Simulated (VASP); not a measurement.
Data:

```
CELL_PARAMETERS angstrom
      1.67002    -2.89256     0.00000
      1.67002     2.89256     0.00000
      0.00000     0.00000     5.25517
ATOMIC_POSITIONS crystal
  Tl 0.33333 0.66667 0.25000
  Tl 0.66667 0.33333 0.75000
```

The numbers are results of PBE GGA, VASP's PBE PAW potentials (set 64) (plane waves; VASP), not measurements. Settings: 500 eV cut-off, 13×13×7 Γ-centred mesh, first-order Methfessel-Paxton smearing of 0.10 eV, potentials Tl_d.

Energy and stress use the plane-wave basis of the starting cell.

Question: The ions, cell shape and volume at an external pressure of 20.0 GPa are relaxed. Give the cell that the relaxation ends in.

Answer: 
```
CELL_PARAMETERS angstrom
      1.60660    -2.78272     0.00000
      1.60660     2.78272     0.00000
      0.00000     0.00000     5.10525
ATOMIC_POSITIONS crystal
  Tl 0.33333 0.66667 0.25000
  Tl 0.66667 0.33333 0.75000
```
Space group P6_3/mmc (194), at a tolerance of 0.03 Å.

Question: How do energy and volume change from the first to the last step?

Answer: The energy (σ→0) changes by +233.2 meV/atom and the volume by -10.1 %, in 8 ionic steps.

```csv
step,E(σ→0) (eV),max force (eV/Å),pressure (GPa),volume (Å³)
1,-4.1529,0.000,10.03,50.77
2,-2.6579,0.000,40.75,40.03
3,-3.7111,0.000,19.62,45.85
4,-3.6958,0.000,19.95,45.73
5,-3.6836,0.000,20.20,45.63
6,-3.7052,0.000,19.69,45.80
7,-3.7043,0.000,19.72,45.79
8,-3.6865,0.000,20.08,45.65
```

The compound is Tl in the hcp structure. This run relaxes it under an external pressure of 20 GPa. Symmetry was kept, so distortions that lower it aren't found.
